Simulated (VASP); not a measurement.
Input of a VASP 6.6.1 run:

File INCAR:

```
SYSTEM = KH
PREC = Accurate
ENCUT = 520
EDIFF = 1E-7
ISMEAR = -1
SIGMA = 0.05
LREAL = .False.
LASPH = .True.
NELM = 100
ALGO = Normal
ISIF = 2
LWAVE = .False.
LCHARG = .False.
GGA = PE
NBANDS = 18
```

Contents of KPOINTS:

```
regular mesh
0
Gamma
  8 7 5
  0 0 0
```

File POSCAR:

```
KH
1.0
    3.5022293800      0.0000000000      0.0000000000
    0.0000000000      3.9794455300      0.0000000000
   -0.9648997900      0.0000000000      5.1114775700
K H
2 2
Direct
    0.3080000000      0.2500000000      0.7049999800
    0.6920000000      0.7500000000      0.2950000200
    0.1570000100      0.2500000000      0.2099999900
    0.8429999900      0.7500000000      0.7900000100
```

Potentials or basis: VASP PAW PBE potentials, release 64 (K_sv, H).

The run is started by

```bash
$ cat potpaw_PBE.64/K_sv/POTCAR potpaw_PBE.64/H/POTCAR > POTCAR
$ mpirun -np 1 vasp_std > vasp.out
```

Problem. Predict the pressure.

Solution. 4.9 GPa.

Problem. What does it give for the largest force?

Solution. 1.010 eV/Å.

Problem. Estimate the band gap on the k mesh.

Solution. 2.66 eV, direct.

Stress tensor (GPa, compression positive):
```
4.67 0.00 0.63
0.00 4.87 0.00
0.63 0.00 5.10
```

Caveat: an odd mesh through Γ misses points on the zone boundary, where band edges often lie; forces of over 1 eV/Å show positions far from the minimum, so gaps and moduli don't describe the material at rest.

Time and hardware: the PBE single point behind this (4 atoms in its input) took 91 s (wall time) on one MPI rank of Intel Xeon Platinum 8375C (Ice Lake). The host was shared with other jobs, which can slow a run.
